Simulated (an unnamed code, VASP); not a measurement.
# Cr (Cr wire along [111], 2 atoms a period): VASP beside the unnamed code, part 2 of 2

One calculation is typed for both programs; each brings its own data sets. How far apart do they land? Of the first pair: The structure shown is the start of the unnamed-code relaxation below; VASP solves that cell, so the two are compared at the walk's first step.

VASP 6.6.1 and the unnamed code.

So far: Set-up; the unnamed code: relaxation, PBE; VASP: single point, PBE, start cell, pair 1.

In doubt: warnings of the run leave room for a lower electronic state (step 2), so energies may not be the lowest and differences between runs may mislead.

## (3) VASP: single point, PBE, start cell, pair 1 (continued)

Level of this step: PBE, spin-polarised from a ferromagnetic start; plane waves and PAW (Cr_pv) (VASP).

Numbers of over 12 decimals in the logs are rounded to 6 here.

From OUTCAR (step 3):

```text
ion  position               nearest neighbor table
   1  0.386  0.427  0.000-   2 2.47   2 2.85
   2  0.614  0.573  0.667-   1 2.47   1 2.85

  LATTYP: Found a simple orthorhombic cell.
 ALAT       =     2.4681720000
 B/A-ratio  =     3.2266795021
 C/A-ratio  =     3.5714690872

 Subroutine GETGRP returns: Found  2 space group operations
 (whereof  1 operations were pure point group operations)

The static configuration has the point symmetry C_1 .
 The point group associated with its full space group is S_2 .

 Found     17 irreducible k-points:

   k-points           NKPTS =     17   k-points in BZ     NKDIM =     17   number of bands    NBANDS=     24

   dimension x,y,z NGX =    60 NGY =   54 NGZ =   16
   dimension x,y,z NGXF=   120 NGYF=  108 NGZF=   32

   ENCUT  =  400.0 eV  29.40 Ry    5.42 a.u.  14.38 12.99  4.02*2*pi/ulx,y,z

   NELECT =      24.0000    total number of electrons

 k-points in reciprocal lattice and weights: Automatic mesh
   0.00000000  0.00000000  0.00000000       0.030
   0.00000000  0.00000000  0.03030303       0.061
   0.00000000  0.00000000  0.06060606       0.061
   0.00000000  0.00000000  0.09090909       0.061
   0.00000000  0.00000000  0.12121212       0.061
   0.00000000  0.00000000  0.15151515       0.061
   0.00000000  0.00000000  0.18181818       0.061
   0.00000000  0.00000000  0.21212121       0.061
   0.00000000  0.00000000  0.24242424       0.061
[...]
0.00000000  0.00000000  0.45454545       0.061
   0.00000000  0.00000000  0.48484848       0.061

 average (electrostatic) potential at core
       1 -77.2835       2 -77.2835

 E-fermi :  -1.4073

 spin component 1
 k-point     1 :       0.0000    0.0000    0.0000
  band No.  band energies     occupation
    ...
     10      -3.8080      1.00000
     11      -3.3577      1.00000
     12      -2.7549      1.00000
     13      -2.3838      1.00000
     14      -2.2371      1.00000
     15      -1.3057      0.11597
     16      -1.2576      0.04774
     17      -1.2188      0.02256
     18      -1.1679      0.00827
     19      -0.7556      0.00000
    ...

 k-point     2 :       0.0000    0.0000    0.0303
  band No.  band energies     occupation
    ...
     11      -3.3515      1.00000
     12      -2.7467      1.00000
     13      -2.3857      1.00000
     14      -2.2522      1.00000
     15      -1.4326      0.62424
     16      -1.3321      0.18199
     17      -1.2487      0.04028
     18      -1.0090      0.00035
     19      -0.9487      0.00010
     20      -0.4668      0.00000
    ...

 k-point     3 :       0.0000    0.0000    0.0606
  band No.  band energies     occupation
    ...
     12      -2.7232      1.00000
     13      -2.3934      1.00000
     14      -2.2979      1.00000
     15      -1.6621      0.99392
     16      -1.4098      0.51282
     17      -1.2655      0.05547
     18      -1.2193      0.02278
     19      -0.6971      0.00000
     20      -0.1874      0.00000
     21       1.0628      0.00000
    ...

 k-point     4 :       0.0000    0.0000    0.0909
  band No.  band energies     occupation
    ...
     13      -2.4135      1.00000
     14      -2.3730      1.00000
     15      -1.8838      0.99993
     16      -1.5202      0.90536
     17      -1.4985      0.86115
     18      -1.1721      0.00899
     19      -0.4332      0.00000
     20       0.0983      0.00000
     21       1.2078      0.00000
     22       2.3459      0.00000
    ...

 k-point     5 :       0.0000    0.0000    0.1212
  band No.  band energies     occupation
    ...
     13      -2.4646      1.00000
     14      -2.4569      1.00000
     15      -2.0913      1.00000
     16      -1.7009      0.99719
     17      -1.6407      0.99071
     18      -1.1009      0.00218
     19      -0.1540      0.00000
     20       0.3929      0.00000
     21       1.3977      0.00000
     22       2.5247      0.00000
    ...

 k-point     6 :       0.0000    0.0000    0.1515
  band No.  band energies     occupation
    ...
     13      -2.5498      1.00000
     14      -2.4902      1.00000
     15      -2.2739      1.00000
     16      -1.8608      0.99989
     17      -1.7465      0.99887
     18      -1.0044      0.00032
     19       0.1441      0.00000
     20       0.7005      0.00000
     21       1.6271      0.00000
     22       2.7492      0.00000
    ...

  Total        1.4850657      0.2820695      3.8956615      0.9462042     -0.5558209     -0.9512478
  in kB       13.7317935      2.6081808     36.0215837      8.7491623     -5.1394482     -8.7957982
  external PRESSURE =      17.4538527 kB  Pullay stress =       0.0000000 kB

  energy-cutoff  :      400.00
  volume of cell :      173.27
      direct lattice vectors                 reciprocal lattice vectors
     8.815000000  0.000000000  0.000000000     0.113442995  0.000000000  0.000000000
     0.000000000  7.964000000  0.000000000     0.000000000  0.125565043  0.000000000
     0.000000000  0.000000000  2.468172000     0.000000000  0.000000000  0.405158149

 POSITION                                       TOTAL-FORCE (eV/Angst)
 -----------------------------------------------------------------------------------
      3.40000      3.40000      0.00000        -0.830381     -0.476960      0.476449
      5.41525      4.56351      1.64545         0.830381      0.476960     -0.476449
 -----------------------------------------------------------------------------------
    total drift:                                0.000061      0.000028      0.000085

  FREE ENERGIE OF THE ION-ELECTRON SYSTEM (eV)
  ---------------------------------------------------
  free  energy   TOTEN  =       -12.4693285220 eV

  energy  without entropy=      -12.4460682985  energy(sigma->0) =      -12.45769841

 total charge
# of ion       s       p       d       tot
------------------------------------------
    1        0.383   6.130   4.157  10.669
    2        0.383   6.130   4.157  10.669
--------------------------------------------------
tot          0.766  12.260   8.313  21.339

 magnetization (x)
# of ion       s       p       d       tot
------------------------------------------
    1        0.074   0.082   3.342   3.498
    2        0.074   0.082   3.342   3.498
--------------------------------------------------
tot          0.148   0.164   6.685   6.996

[... 6 further parts left out ...]
```

The magnetic state follows from one typed start and may not be the lowest.

## (4) Comparison

Known differences besides the potentials themselves: VASP starts from the moments at which the unnamed code ended; the data sets hold 28 valence electrons in the unnamed code (on its default PAW (the set named soft_2) files) and 24 in VASP; the cutoff is 420 eV in the unnamed code and 400 eV in VASP. Total energies have different zeros and are not compared.

Forces (eV/Å; atoms numbered as in POSCAR):

```
atom        unnamed x, y, z           VASP x, y, z
 Cr1  -0.814, -0.467, 0.474  -0.830, -0.477, 0.476
 Cr2   0.814, 0.467, -0.474   0.830, 0.477, -0.476
```

The forces differ by 11 meV/Å r.m.s., which is 1.8 % of the r.m.s. force of 0.618 eV/Å (both taken over all components). Moments aren't recorded for both runs of this pair, so they may hold unlike magnetic states.

## (5) the unnamed code: relaxation, PBE

This run makes the geometry at which the two programs are then compared. The cell compared in this pair holds 199.37 Å³, against 173.27 Å³ for the pair before.

The structure compared here is the end of the unnamed-code relaxation.

This is the run of step 2 again, met here at its other cell.

## (6) VASP: single point, PBE, cell relaxed in part, pair 2

The same cell, functional, mesh and smearing now go to VASP, with its own data sets.

Input file INCAR:

```
SYSTEM = Cr
PREC = Accurate
ENCUT = 500
EDIFF = 1E-06
NELM = 200
ISMEAR = -1
SIGMA = 0.05
LREAL = .FALSE.
ALGO = Normal
GGA = PE
NBANDS = 24
ISPIN = 2
MAGMOM = 4.1 4.1
LASPH = .TRUE.
LMAXMIX = 4
LORBIT = 11
LWAVE = .FALSE.
LCHARG = .FALSE.
ISIF = 2
GGA_COMPAT = .FALSE.
```

Input file POSCAR:

```
Cr
1.0
    8.8150000000      0.0000000000      0.0000000000
    0.0000000000      7.9640000000      0.0000000000
    0.0000000000      0.0000000000      2.8399266865
Cr
2
Direct
    0.3812472647      0.4131242120      0.0832399530
    0.6187815873      0.5868139630      0.5834267140
```

Input file KPOINTS:

```
Automatic mesh
0
Gamma
1 1 33
0 0 0
```

Potentials, in the order of the species: Cr_pv (PBE family, release 64).

Run with:

```console
> mpirun -np 1 vasp_std
```

What it wrote:

```text
[... set-up lines as in an earlier step ...]
 entering main loop
       N       E                     dE             d eps       ncg     rms          rms(c)
DAV:   1     0.128842492579E+03    0.12884E+03   -0.12979E+04  2144   0.759E+02
DAV:   2    -0.900067420873E+01   -0.13784E+03   -0.13060E+03  1760   0.217E+02
DAV:   3    -0.126480457583E+02   -0.36474E+01   -0.35791E+01  1944   0.421E+01
DAV:   4    -0.127047995636E+02   -0.56754E-01   -0.56725E-01  2232   0.467E+00
[...]
DAV:  18    -0.130273489116E+02   -0.57218E-05   -0.82110E-07  1600   0.473E-03    0.158E-03
DAV:  19    -0.130273501942E+02   -0.12826E-05   -0.43313E-07  1536   0.415E-03    0.875E-04
DAV:  20    -0.130273504431E+02   -0.24894E-06   -0.10013E-07  1528   0.167E-03
   1 F= -.13027350E+02 E0= -.13018381E+02  d E =-.179385E-01  mag=     9.8102
```

OUTCAR, selected parts (step 6):

```text
  Total        0.0261097     -0.1263403     -0.0170931     -0.0150389     -0.0008002     -0.0012257
  in kB        0.2098227     -1.0152940     -0.1373635     -0.1208554     -0.0064302     -0.0098503
  external PRESSURE =      -0.3142783 kB  Pullay stress =       0.0000000 kB

 POSITION                                       TOTAL-FORCE (eV/Angst)
 -----------------------------------------------------------------------------------
      3.36069      3.29012      0.23640        -0.004941     -0.003821      0.000579
      5.45456      4.67339      1.65689         0.004941      0.003821     -0.000579
 -----------------------------------------------------------------------------------
    total drift:                               -0.000000      0.000006      0.000000

  FREE ENERGIE OF THE ION-ELECTRON SYSTEM (eV)
  ---------------------------------------------------
  free  energy   TOTEN  =       -13.0273504431 eV

  energy  without entropy=      -13.0094119661  energy(sigma->0) =      -13.01838120

 magnetization (x)
# of ion       s       p       d       tot
------------------------------------------
    1        0.076   0.056   3.966   4.098
    2        0.076   0.056   3.966   4.098
--------------------------------------------------
tot          0.151   0.113   7.932   8.196

[... 1 part as in an earlier step ...]

[... 2 further parts left out ...]
[key lines of the parts left out:]
E-fermi :  -1.7548
```

## (7) Differences

What differs besides the data sets and the points named for the pairs above, as far as they apply: the data sets hold 28 valence electrons in the unnamed code (on its default PAW (the set named soft_2) files) and 24 in VASP; the cutoff is 420 eV in the unnamed code and 500 eV in VASP; the unnamed code's pressure holds a Pulay correction, VASP's none; site moments are counted in spheres of each program's own size. Total energies have different zeros and are not compared.

Compared:

```
          quantity  unnamed  VASP  difference
    pressure (GPa)   -0.02  -0.03       +0.01
 total moment (μB)    9.80   9.81       -0.01
moment on Cr1 (μB)    4.10   4.10        0.00
moment on Cr2 (μB)    4.10   4.10        0.00
```

The largest component of a force difference here is 7 meV/Å.

## (8) Summary of results

```yaml
r_m_s_force_difference_single_point_pbe_start_cell_pair_1: 1.8 % of the r.m.s. force
difference_in_total_moment_single_point_pbe_cell_relaxed_in_part_pair_2: -0.015 μB
```

**Reading.** The r.m.s. force difference is 1.8 % of the r.m.s. force (single point, PBE, start cell, pair 1), within the 3 % picked in this series as the mark of a large difference. The data sets hold unlike numbers of valence electrons (28 in the unnamed code and 24 in VASP), so part of the differences may come from the potentials. Such differences can come from data sets, numerical settings and the points named under the comparisons, not from the functional's error against experiment.

[Lines on the potential files, build, host, timing and source positions are cut from VASP's logs without a mark.]

[Logs are printed without paths, hosts, clocks, repeated set-up lines and the standing remarks that a program may print on its own settings, such as how far it seeks lower states.]

[Hosts, paths, dates, database ids (printed as entryN), source tags and the programs' standing remarks are cut or masked in the printed files.]

[VASP runs that did not converge can be left out without a line of their own.]
